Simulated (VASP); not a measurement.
Level of theory: vdW-DF2, VASP's PBE PAW potentials (set 64) (plane waves; VASP).

VASP ran on this input.

File KPOINTS:
```
Automatic mesh
0
Gamma
16 16 16
0 0 0
```

INCAR:
```
SYSTEM = TiN
PREC = Accurate
ENCUT = 520
EDIFF = 1E-7
NELM = 100
ALGO = Normal
LREAL = .FALSE.
LASPH = .TRUE.
ISMEAR = -5
GGA = ML
ZAB_VDW = -1.8867
LUSE_VDW = .TRUE.
AGGAC = 0.0
LMAXMIX = 4
LWAVE = .FALSE.
LCHARG = .TRUE.
LORBIT = 11
NEDOS = 601
ISIF = 2
```

POSCAR:
```
TiN
1.0
  0.0000000000   2.1630681243   2.1630681243
  2.1630681243   0.0000000000   2.1630681243
  2.1630681243   2.1630681243   0.0000000000
Ti N
1 1
Cartesian
  0.0000000000   0.0000000000   0.0000000000
  2.1630681243   2.1630681243   2.1630681243
```

POTCAR, in this order: Ti_sv N (PBE.64 set). Program: vasp_std.

### Question
What will the output report for the number of irreducible k-points (NKPTS), largest plane-wave count, number of space-group operations, FFT grid (NGX, NGY, NGZ)?

### Answer

| Item | Result |
|---|---|
| number of irreducible k-points (NKPTS) | 145 |
| largest plane-wave count | 560 |
| number of space-group operations | 48 |
| FFT grid (NGX, NGY, NGZ) | 24 × 24 × 24 |

The compound is TiN in the rock salt structure. It was relaxed first, which changed the volume by +6 %. The electron count is odd and the run is not spin-polarised, which forces a metal.
